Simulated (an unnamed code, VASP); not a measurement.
## PtS2: VASP beside the unnamed code

Aim: how closely do two programs agree when they are given the same cell, functional and k mesh? The cell is generated by rule, not measured, and may not be a known phase. The cell is taken from a series of runs on this material, whose earlier steps may have relaxed or scaled it; both programs get it as it stands.

Program: the unnamed code. Level of theory: plane waves, with VASP 6.6.1 beside it; zone-centre phonons at PBE. Results are calculated unless marked as measured.

The structure was built from a prototype and need not be the compound's stable phase.

**1. The structure**

The structure is tetragonal, space group P4_2/m (No. 84). Conventional cell: a = 5.449 Å, b = 5.449 Å, c = 3.800 Å, α = 90.00°, β = 90.00°, γ = 90.00°. Nearest to Pt lie 6 S at 2.41 to 2.42 Å. Nearest to S lie 3 Pt at 2.41 to 2.42 Å. Farther neighbours and most contacts between anions are not listed.

**2. The unnamed code: zone-centre phonons, PBE**

The unnamed code runs on its default PAW (the set named soft_2) files.

Second derivatives magnify differences that forces hide, and they need a tight electronic threshold.

input.yaml

```yaml
crystal:
  lattice:
    - [5.4490876391, 0.0, 0.0]
    - [0.0, 5.4490876391, 0.0]
    - [0.0, 0.0, 3.8001871115]
  atoms:
    - { symbol: Pt, position: [0.0, 0.5, 0.0] }
    - { symbol: Pt, position: [0.5, 0.0, 0.5] }
    - { symbol: S, position: [0.347510833, 0.7754101853, 0.0] }
    - { symbol: S, position: [0.652489167, 0.2245898147, 0.0] }
    - { symbol: S, position: [0.7754101853, 0.652489167, 0.5] }
    - { symbol: S, position: [0.2245898147, 0.347510833, 0.5] }
kpoints:
  mp_grid: { grid: [6, 6, 8] }
hamiltonian:
  xc: pbe
scf:
  occupations: { method: methfessel_paxton, width: 0.15 }
output:
  eigenvalues: true
phonons:
  method: dfpt
```

The run is started by

```
$ dft run input.yaml --threads 8 --pin off --max-ram 14336MiB --backend cpu --events-out ev --progress --plain --runs-dir out
```

Numbers of over 12 decimals in the logs are rounded to 6 here.

Output:

```text
zone centre: on kpoints.mp_grid the ground state, and the responses unless they are solved on pairs of k-points, stand on 100 of the mesh's 288 k-points, reduced under 2 symmetry operations, with k and −k counted as one. Each operation leaves every solved displacement unchanged or reverses it
Engine: dft, aarch64-unknown-linux-gnu
Pseudopotentials: kind: paw
Pseudopotential: Pt, paw, valence charge 18, recommended cutoff 420 eV (normal), Pt.paw
Pseudopotential: S, paw, valence charge 6, recommended cutoff 420 eV (normal), S.paw
Functional definition: PBE
  parameter kappa = 0.804
  parameter beta = 0.066725
  exchange = pbe_x(kappa = kappa, mu = beta*pi^2/3)
  correlation = pbe_c(beta = beta)
Crystal: 6 atoms, lattice volume = 112.837 Å³
Basis set: ecut = 420 eV, 2201 PW (Γ), exchange–correlation on 80×80×60 points (8 copies of the dense FFT grid, shifted against one another)
Bands: 36, of which v1, the nominal top of the filled ones, is band 30 counted from 1 (29 counted from 0)
Symmetry: 8 space group operations
k-points: 100 of 288 (irreducible under 2 space group operations, time reversal used)
Non-local potential: Pt, projectors of the file, l = 0: 3, l = 1: 2, l = 2: 2, l = 3: 1
Non-local potential: S, projectors of the file, l = 0: 2, l = 1: 2, l = 2: 2
PAW form: soft (Blöchl's): semilocal exchange-correlation on the pseudo side does not see the compensation charge
PAW one-centre angular grid: Pt, 590 points (default); XC on 64 Gauss nodes
PAW one-centre angular grid: S, 110 points (default); XC on 64 Gauss nodes
Initial density: superposition of atomic densities (neutral atoms: chi_scale 0, normalization atom), corrected by the library's trained network
Initial wavefunctions: pseudopotential atomic-orbital guess
Functional: x = pbe(κ = 0.804, μ = 0.219515), c = pbe(β = 0.066725)
SCF iter   1: F=—  HF=-28654.635003 eV  |F-HF|=—  |Δ(HF+E_count)|=         —  Δρ=1.04e-2  dr2=7.19e-2  ethr=1.77e-3  ⟨swp⟩=6.3  Hψ=14722  notcnv=0
preconditioner: auto → LDOS  [metal: Δε(μ)=0.012 eV  Ē_g=8.290 eV  σ=0.150 eV  W_gap=0.07  n_scr=30 (ndim 8)  ℏωp=23.2 eV  f_vac=0.047  D(μ)=2.04/eV (n_scr^D=10)  β→1.0]
SCF iter   2: F=—  HF=-28654.634207 eV  |F-HF|=—  |Δ(HF+E_count)|=   7.95e-4  S|Δr|=    0.00e0  Δρ=5.85e-3  dr2=5.88e-2  ethr=1.20e-4  ⟨swp⟩=2.5  Hψ=7347  notcnv=0  defer=77
SCF iter   3: F=—  HF=-28654.617617 eV  |F-HF|=—  |Δ(HF+E_count)|=   1.66e-2  S|Δr|=    0.00e0  Δρ=9.58e-4  dr2=1.14e-3  ethr=9.80e-5  ⟨swp⟩=2.0  Hψ=5343  notcnv=0  defer=77
SCF iter   4: F=—  HF=-28654.617454 eV  |F-HF|=—  |Δ(HF+E_count)|=   1.63e-4  S|Δr|=    0.00e0  Δρ=2.00e-4  dr2=3.73e-5  ethr=1.89e-6  ⟨swp⟩=2.0  Hψ=5659  notcnv=0  defer=77
SCF iter   5: F=—  HF=-28654.617450 eV  |F-HF|=—  |Δ(HF+E_count)|=   4.16e-6  S|Δr|=    0.00e0  Δρ=4.00e-5  dr2=1.48e-6  ethr=6.22e-8  ⟨swp⟩=2.0  Hψ=5532  notcnv=0  defer=77
SCF iter   6: F=—  HF=-28654.617452 eV  |F-HF|=—  |Δ(HF+E_count)|=   2.04e-6  S|Δr|=    0.00e0  Δρ=1.18e-5  dr2=1.12e-7  ethr=2.47e-9  ⟨swp⟩=2.0  Hψ=5681  notcnv=0  defer=33
SCF iter   7: F=—  HF=-28654.617452 eV  |F-HF|=—  |Δ(HF+E_count)|=   1.91e-7  S|Δr|=    0.00e0  Δρ=2.20e-6  dr2=4.23e-9  ethr=1.86e-10  ⟨swp⟩=2.0  Hψ=5725  notcnv=0  defer=33
SCF iter   8: F=—  HF=-28654.617452 eV  |F-HF|=—  |Δ(HF+E_count)|=   6.16e-9  S|Δr|=    0.00e0  Δρ=6.66e-7  dr2=3.62e-10  ethr=7.05e-12  ⟨swp⟩=2.0  Hψ=5743  notcnv=0  defer=33
SCF iter   9: F=—  HF=-28654.617452 eV  |F-HF|=—  |Δ(HF+E_count)|=  2.84e-10  S|Δr|=    0.00e0  Δρ=1.47e-7  dr2=2.74e-11  ethr=1.00e-12  ⟨swp⟩=2.0  Hψ=5200  notcnv=0  defer=33
SCF iter  10: F=-28654.617452 eV  HF=-28654.617452 eV  |F-HF|=2.18e-11  |Δ(HF+E_count)|=  1.46e-11  S|Δr|=    0.00e0  Δρ=1.91e-8  dr2=1.73e-13  ethr=1.00e-12  ⟨swp⟩=8.0  Hψ=16729  notcnv=0
SCF 1 converged in 10 iterations: F = -28654.617452 eV  dr2 = 1.73e-13
  greatest PAW one-centre occupation: 1.000 electrons in one spin orbital (limit 2), on the Pt atom at site 1 (counted from 0), in its partial waves of l = 0
DFPT response loops at Γ: preconditioner auto → Kerker (q_TF=auto, 2.456 Å⁻¹) (partly filled bands, converged f_vac=0.043); β = 1.00, the filter's whole step (`scf.mixing.beta` (0.50) is not read by the response loops under this deck's `scf.mixing.preconditioner`; to damp them name `kerker` or `kerker_dos`, under which they read `scf.mixing.beta`, and type it under 1.00, their step now; both keys bind the ground state too); Broyden in place of MSR1
SCF converged after 10 iterations
Stability not checked: this state was not tested for a lower state beside it, because cold or Methfessel-Paxton smearing, or corrected tetrahedra, fill the levels in a way that the test cannot read (fill_not_monotonic; see scf.lower_state_search)
Free energy (F): -28654.617452 eV
Harris-Foulkes:  -28654.617452 eV  (|F-HF|=2.18e-11)
Internal energy: -28654.619678 eV  (E = F + TS)
E sigma→0 (E₀):  -28654.618008 eV
Entropy (-TS):   0.002226 eV (0.371 meV/atom)
Fermi energy:    10.297333 eV
Step filling:    the computed levels leave a gap of 0.0053 eV = 0.0 smearing widths at the electron count; against every level under it full and every level over it empty, smearing changes F+E_penalty+E_count by +1.465 meV and its σ→0 estimate by +0.909 meV
--- Per-component energies (eV) ---
  E_band       = -661.305090
  E_kinetic    = 1696.669261
  E_local      = -5716.099818  (includes V_loc(G=0)·N_el)
  E_nonlocal   = 511.653907
  E_hartree    = 2197.274193
  E_xc         = -910.014695
  E_vxc        = -952.966843  (∫ρ·V_xc dr)
  E_paw        = -21307.680092  (= ΣΔE_a)
  E_vpaw       = -595.110375  (= ΣTr[D̂ρ^β])
  E_aug_tail   = 0.000392  (compensation charges beyond the density's cutoff)
  E_ewald      = -5126.422826
  E_smearing   = 0.002226  (= −TS)
  E_closure    = -0.000000  (closes the sum)
  Σ components = -28654.617452   (vs F -28654.617452, Δ=0.00e0)
--- Band table (eV; the first three rows and the last of 100) ---
  k-point 0: bands = [... 26 lower, 9.1455, 9.2871, 10.1700, 10.1700, 10.7148, 12.7580, 12.7580, 13.0700, ... 2 higher]
  k-point 1: bands = [... 26 lower, 9.0811, 9.2792, 10.1058, 10.1058, 10.4653, 12.3423, 12.3423, 12.6552, ... 2 higher]
  k-point 2: bands = [... 26 lower, 9.1728, 9.5721, 9.9146, 9.9146, 10.1609, 11.7479, 11.8634, 11.8634, ... 2 higher]
  k-point 99: bands = [... 26 lower, 9.5679, 9.5679, 9.8100, 9.8100, 11.4493, 11.4493, 11.6033, 11.6033, ... 2 higher]
--- Phonons (Γ-DFPT): 6 representative perturbations + reference, on 100 of 288 k-points (Σ response iterations 19) ---
  k mesh reduced under 2 symmetry operations, with k and −k counted as one. Each operation leaves every solved displacement unchanged or reverses it
  ASR residual: 2.755e-5 → 0.000e0 eV/Å²; symmetrization residual: 1.398e-5 eV/Å²
  ASR residual per site (eV/Å²): 2.76e-5 2.76e-5 2.40e-5 2.40e-5 2.40e-5 2.40e-5
  Γ frequencies (cm⁻¹): 0.00 0.00 0.00 100.11 100.84 108.64 108.64 166.64 166.64 169.29 283.89 283.89 326.06 328.15 328.15 329.14 358.74 389.77
  non-analytic LO–TO correction: not included (Born effective charges unavailable; polar crystals: no LO–TO splitting at Γ)
```

The job ended after 34 s (8 threads of Arm Neoverse V2, shared host).

In the SCF lines HF is the Harris–Foulkes energy and dr2 the Hartree energy of the density residual, in eV; the loop may stop once dr2 is under the threshold and the program's other checks hold. Hψ counts applications of the Hamiltonian.

**3. VASP: zone-centre phonons, PBE**

The same cell, functional, mesh and smearing now go to VASP, with its own data sets and cutoff.

Lines of VASP's logs that name or quote its potential files are left out.

INCAR

```
SYSTEM = PtS2
PREC = Accurate
ENCUT = 500
EDIFF = 1E-08
NELM = 120
ISMEAR = 1
SIGMA = 0.15
LREAL = .FALSE.
ALGO = Normal
GGA = PE
NBANDS = 28
LASPH = .TRUE.
LORBIT = 11
LWAVE = .FALSE.
LCHARG = .FALSE.
ISIF = 2
IBRION = 8
GGA_COMPAT = .FALSE.
KPAR = 2
```

POSCAR

```
PtS2
1.0
    5.4490876391      0.0000000000      0.0000000000
    0.0000000000      5.4490876391      0.0000000000
    0.0000000000      0.0000000000      3.8001871115
Pt S
2 4
Direct
    0.0000000000      0.5000000000      0.0000000000
    0.5000000000      0.0000000000      0.5000000000
    0.3475108330      0.7754101853      0.0000000000
    0.6524891670      0.2245898147      0.0000000000
    0.7754101853      0.6524891670      0.5000000000
    0.2245898147      0.3475108330      0.5000000000
```

KPOINTS

```
Automatic mesh
0
Gamma
6 6 8
0 0 0
```

The projector-augmented-wave data sets are Pt and S (PBE family, release 64).

The run is started by

```
$ mpirun -np 2 vasp_std
```

Output:

```text
[banner, memory and clock lines left out]
running    2 mpi-ranks, on    1 nodes
 distrk:  each k-point on    1 cores,    2 groups
 distr:  one band on    1 cores,    1 groups

 POSCAR found type information on POSCAR PtS
 POSCAR found :  2 types and       6 ions
 LDA part: xc-table for (Slater+PW92), standard interpolation
 POSCAR, INCAR and KPOINTS ok, starting setup
 FFT: planning ... GRIDC
 FFT: planning ... GRID_SOFT
 FFT: planning ... GRID
 WAVECAR not read
 entering main loop
       N       E                     dE             d eps       ncg     rms          rms(c)
DAV:   1     0.256996473286E+03    0.25700E+03   -0.20422E+04  3080   0.138E+03
DAV:   2    -0.155696453516E+02   -0.27257E+03   -0.26483E+03  3800   0.269E+02
DAV:   3    -0.319337240190E+02   -0.16364E+02   -0.15987E+02  3640   0.663E+01
DAV:   4    -0.323236931176E+02   -0.38997E+00   -0.38886E+00  3860   0.112E+01
DAV:   5    -0.323320637929E+02   -0.83707E-02   -0.83670E-02  3708   0.162E+00    0.245E+01
DAV:   6    -0.299385183917E+02    0.23935E+01   -0.22699E+01  3308   0.366E+01    0.210E+01
DAV:   7    -0.290384252508E+02    0.90009E+00   -0.46302E+00  3236   0.171E+01    0.874E+00
DAV:   8    -0.290146809248E+02    0.23744E-01   -0.40483E-01  3500   0.311E+00    0.277E+00
DAV:   9    -0.290035593419E+02    0.11122E-01   -0.39350E-02  3472   0.155E+00    0.680E-01
DAV:  10    -0.290033360361E+02    0.22331E-03   -0.50424E-03  3432   0.403E-01    0.303E-01
DAV:  11    -0.290033035216E+02    0.32515E-04   -0.91426E-04  3552   0.179E-01    0.641E-02
DAV:  12    -0.290033076257E+02   -0.41041E-05   -0.13206E-04  3420   0.827E-02    0.312E-02
DAV:  13    -0.290033103682E+02   -0.27425E-05   -0.63787E-06  3484   0.185E-02    0.139E-02
DAV:  14    -0.290033108555E+02   -0.48733E-06   -0.23097E-06  3444   0.895E-03    0.435E-03
DAV:  15    -0.290033104210E+02    0.43457E-06   -0.29798E-07  3712   0.283E-03    0.324E-03
DAV:  16    -0.290033104055E+02    0.15447E-07   -0.25482E-08  2524   0.962E-04    0.166E-03
DAV:  17    -0.290033103361E+02    0.69427E-07   -0.14919E-08  2056   0.623E-04    0.212E-04
DAV:  18    -0.290033103464E+02   -0.10275E-07   -0.27657E-09  1712   0.329E-04    0.623E-05
DAV:  19    -0.290033103520E+02   -0.56639E-08   -0.56586E-10  1668   0.137E-04
   1 F= -.29003310E+02 E0= -.29004037E+02  d E =0.217999E-02
 Linear response reoptimize wavefunctions to high precision
DAV:   1    -0.290033103513E+02    0.71441E-09   -0.11581E-10  1676   0.591E-05
DAV:   2    -0.290033103513E+02    0.63665E-10   -0.27494E-11  1660   0.285E-05
 Linear response DOF=           6
 Linear response progress:
  Degree of freedom:   1/  6
       N       E                     dE             d eps       ncg     rms          rms(c)
RMM:   1    -0.272608208005E+00   -0.27261E+00   -0.27825E-01 10023   0.286E+00
RMM:   2    -0.260944975000E+00    0.11663E-01   -0.10052E-02  8421   0.520E-01    0.234E-01
RMM:   3    -0.260693563952E+00    0.25141E-03   -0.72862E-04  8894   0.131E-01    0.146E-01
RMM:   4    -0.261071550063E+00   -0.37799E-03   -0.58740E-04  8943   0.108E-01    0.452E-02
RMM:   5    -0.261206462675E+00   -0.13491E-03   -0.27647E-05  9111   0.250E-02    0.207E-02
RMM:   6    -0.261254100695E+00   -0.47638E-04   -0.16682E-05  8835   0.182E-02    0.393E-03
RMM:   7    -0.261253159615E+00    0.94108E-06   -0.71731E-07  9079   0.470E-03    0.198E-03
RMM:   8    -0.261241600112E+00    0.11560E-04   -0.12288E-07  9230   0.117E-03    0.963E-04
RMM:   9    -0.261234555578E+00    0.70445E-05   -0.53469E-09  9085   0.817E-04    0.294E-04
RMM:  10    -0.261235262472E+00   -0.70689E-06   -0.59175E-08  9266   0.280E-04    0.134E-04
RMM:  11    -0.261234625864E+00    0.63661E-06   -0.80174E-08  9293   0.123E-04    0.364E-05
RMM:  12    -0.261234561394E+00    0.64470E-07   -0.31821E-09  9504   0.448E-05    0.186E-05
RMM:  13    -0.261234691404E+00   -0.13001E-06    0.89294E-09  9150   0.252E-05    0.740E-06
RMM:  14    -0.261234721916E+00   -0.30512E-07    0.41692E-09  9522   0.878E-06    0.348E-06
RMM:  15    -0.261234721247E+00    0.66906E-09    0.35461E-10  9168   0.669E-06    0.204E-06
 first order change of Fermi-energy   0.45809E-04
 force on displaced ion       1 direction 1 : -15.058   1.869   0.000
 Linear response progress:
  Degree of freedom:   2/  6
       N       E                     dE             d eps       ncg     rms          rms(c)
RMM:   1    -0.268500804363E+00   -0.26850E+00   -0.26822E-01  9904   0.281E+00
RMM:   2    -0.260610616680E+00    0.78902E-02   -0.92889E-03  8426   0.498E-01    0.246E-01
RMM:   3    -0.260154812756E+00    0.45580E-03   -0.15038E-03  8924   0.163E-01    0.145E-01
RMM:   4    -0.260201669847E+00   -0.46857E-04   -0.31658E-04  8934   0.784E-02    0.818E-02
RMM:   5    -0.260487703598E+00   -0.28603E-03   -0.13135E-04  8966   0.534E-02    0.224E-02
RMM:   6    -0.260549064577E+00   -0.61361E-04   -0.16261E-05  8841   0.190E-02    0.309E-03
RMM:   7    -0.260533645603E+00    0.15419E-04   -0.27782E-07  9215   0.367E-03    0.179E-03
RMM:   8    -0.260524507962E+00    0.91376E-05   -0.21043E-07  9090   0.136E-03    0.983E-04
RMM:   9    -0.260512572304E+00    0.11936E-04   -0.11190E-08  9099   0.949E-04    0.280E-04
RMM:  10    -0.260513177060E+00   -0.60476E-06   -0.13499E-08  9090   0.407E-04    0.993E-05
RMM:  11    -0.260512983630E+00    0.19343E-06    0.40823E-09  9395   0.142E-04    0.510E-05
RMM:  12    -0.260512712379E+00    0.27125E-06   -0.39348E-09  9124   0.702E-05    0.192E-05
RMM:  13    -0.260512874762E+00   -0.16238E-06   -0.80672E-09  9117   0.366E-05    0.557E-06
RMM:  14    -0.260512903703E+00   -0.28941E-07    0.40625E-09  9553   0.115E-05    0.324E-06
RMM:  15    -0.260512914725E+00   -0.11023E-07    0.53106E-10  8851   0.462E-06    0.154E-06
RMM:  16    -0.260512923357E+00   -0.86311E-08    0.29865E-11  8053   0.263E-06    0.425E-07
 first order change of Fermi-energy  -0.56342E-04
 force on displaced ion       1 direction 2 :   1.870  -7.754   0.000
 Linear response progress:
  Degree of freedom:   3/  6
       N       E                     dE             d eps       ncg     rms          rms(c)
RMM:   1    -0.258526152307E+00   -0.25853E+00   -0.26539E-01  9933   0.278E+00
RMM:   2    -0.248445129544E+00    0.10081E-01   -0.93982E-03  8422   0.482E-01    0.223E-01
RMM:   3    -0.248263846558E+00    0.18128E-03   -0.44395E-04  8720   0.106E-01    0.142E-01
RMM:   4    -0.248677491740E+00   -0.41365E-03   -0.58011E-04  8751   0.110E-01    0.232E-02
RMM:   5    -0.248678633025E+00   -0.11413E-05   -0.53258E-05  8564   0.353E-02    0.115E-02
RMM:   6    -0.248714408605E+00   -0.35776E-04   -0.10576E-06  9078   0.730E-03    0.172E-03
RMM:   7    -0.248698508666E+00    0.15900E-04   -0.40204E-07  9105   0.217E-03    0.110E-03
RMM:   8    -0.248692958100E+00    0.55506E-05    0.59672E-08  9080   0.810E-04    0.524E-04
RMM:   9    -0.248689970505E+00    0.29876E-05   -0.51232E-08  8914   0.861E-04    0.164E-04
RMM:  10    -0.248688760944E+00    0.12096E-05   -0.53641E-08  9144   0.234E-04    0.732E-05
RMM:  11    -0.248688740002E+00    0.20942E-07   -0.83421E-08  9159   0.918E-05    0.268E-05
RMM:  12    -0.248688812292E+00   -0.72290E-07   -0.89789E-09  8986   0.432E-05    0.152E-05
RMM:  13    -0.248688923395E+00   -0.11110E-06   -0.88465E-09  9055   0.293E-05    0.371E-06
RMM:  14    -0.248688934170E+00   -0.10775E-07   -0.17275E-09  9101   0.101E-05    0.160E-06
RMM:  15    -0.248688932000E+00    0.21694E-08    0.60158E-10  8965   0.362E-06    0.975E-07
 first order change of Fermi-energy  -0.86994E-04
 force on displaced ion       1 direction 3 :   0.000   0.000 -16.346
 Linear response progress:
  Degree of freedom:   4/  6
       N       E                     dE             d eps       ncg     rms          rms(c)
RMM:   1    -0.116814511030E+00   -0.11681E+00    0.82541E-03 13129   0.169E+00
RMM:   2    -0.113497397544E+00    0.33171E-02   -0.33326E-03  8671   0.284E-01    0.207E-01
RMM:   3    -0.113469294856E+00    0.28103E-04   -0.50812E-04  9013   0.908E-02    0.137E-01
RMM:   4    -0.113496876312E+00   -0.27581E-04   -0.11394E-04  8977   0.500E-02    0.699E-02
RMM:   5    -0.113588106816E+00   -0.91231E-04   -0.42098E-05  8980   0.317E-02    0.222E-02
RMM:   6    -0.113610504582E+00   -0.22398E-04   -0.70606E-06  9046   0.114E-02    0.541E-03
RMM:   7    -0.113611669045E+00   -0.11645E-05   -0.35252E-07  9230   0.347E-03    0.235E-03
RMM:   8    -0.113612160075E+00   -0.49103E-06   -0.19501E-07  9098   0.183E-03    0.100E-03
RMM:   9    -0.113612786097E+00   -0.62602E-06    0.42446E-08  9195   0.626E-04    0.489E-04
RMM:  10    -0.113613399030E+00   -0.61293E-06   -0.91679E-08  9224   0.410E-04    0.923E-05
RMM:  11    -0.113613338006E+00    0.61024E-07   -0.15488E-08  9446   0.109E-04    0.490E-05
RMM:  12    -0.113613350948E+00   -0.12942E-07   -0.86392E-08  9159   0.656E-05    0.116E-05
RMM:  13    -0.113613401375E+00   -0.50427E-07   -0.95374E-08  9776   0.183E-05    0.645E-06
RMM:  14    -0.113613423527E+00   -0.22152E-07    0.21100E-08  9199   0.101E-05    0.228E-06
RMM:  15    -0.113613421720E+00    0.18070E-08    0.20452E-08  9264   0.485E-06    0.107E-06
 first order change of Fermi-energy   0.12397E+00
 force on displaced ion       3 direction 1 :  -7.589  -5.153   0.000
 Linear response progress:
  Degree of freedom:   5/  6
       N       E                     dE             d eps       ncg     rms          rms(c)
RMM:   1    -0.116762115845E+00   -0.11676E+00    0.99793E-03 13140   0.169E+00
RMM:   2    -0.113235476665E+00    0.35266E-02   -0.33225E-03  8672   0.284E-01    0.216E-01
RMM:   3    -0.113274043086E+00   -0.38566E-04   -0.44471E-04  9002   0.877E-02    0.149E-01
RMM:   4    -0.113326797819E+00   -0.52755E-04   -0.11977E-04  8981   0.512E-02    0.724E-02
RMM:   5    -0.113433112070E+00   -0.10631E-03   -0.45300E-05  8977   0.315E-02    0.206E-02
RMM:   6    -0.113448521243E+00   -0.15409E-04   -0.53426E-06  9064   0.107E-02    0.533E-03
RMM:   7    -0.113443516145E+00    0.50051E-05   -0.10825E-06  9206   0.424E-03    0.173E-03
RMM:   8    -0.113443525588E+00   -0.94429E-08    0.94858E-10  9189   0.133E-03    0.958E-04
 first order change of Fermi-energy  -0.45188E-01
 force on displaced ion       3 direction 2 :  -5.187  -7.930   0.000
 Linear response progress:
  Degree of freedom:   6/  6
       N       E                     dE             d eps       ncg     rms          rms(c)
RMM:   1    -0.105492110010E+00   -0.10549E+00    0.17367E-02 19110   0.172E+00
RMM:   2    -0.101668467822E+00    0.38236E-02   -0.33272E-03 12730   0.283E-01    0.164E-01
RMM:   3    -0.101705213453E+00   -0.36746E-04   -0.10957E-04 13260   0.518E-02    0.927E-02
RMM:   4    -0.101810808837E+00   -0.10560E-03   -0.37926E-05 13273   0.293E-02    0.873E-03
RMM:   5    -0.101788641389E+00    0.22167E-04   -0.16181E-06 13591   0.662E-03    0.341E-03
RMM:   6    -0.101778537144E+00    0.10104E-04   -0.18373E-07 13635   0.243E-03    0.128E-03
RMM:   7    -0.101781978564E+00   -0.34414E-05   -0.11442E-07 13437   0.821E-04    0.654E-04
RMM:   8    -0.101783043073E+00   -0.10645E-05   -0.38177E-08 13461   0.411E-04    0.232E-04
RMM:   9    -0.101782674449E+00    0.36862E-06    0.19465E-09 13837   0.124E-04    0.629E-05
RMM:  10    -0.101782575883E+00    0.98566E-07   -0.24082E-08 13730   0.596E-05    0.240E-05
RMM:  11    -0.101782619637E+00   -0.43755E-07   -0.38105E-08 14143   0.233E-05    0.698E-06
RMM:  12    -0.101782611831E+00    0.78062E-08   -0.15812E-09 13734   0.118E-05    0.263E-06
 first order change of Fermi-energy   0.13954E-03
 force on displaced ion       3 direction 3 :   0.000  -0.001 -10.549
 Linear response finished
```

(Continued in part 2 of 2.)

[Lines on the potential files, build, host, timing and source positions are cut from VASP's logs without a mark.]

[Logs are printed without paths, hosts, clocks, repeated set-up lines and the standing remarks that a program may print on its own settings, such as how far it seeks lower states.]

[Hosts, paths, dates, database ids (printed as entryN), source tags and the programs' standing remarks are cut or masked in the printed files.]
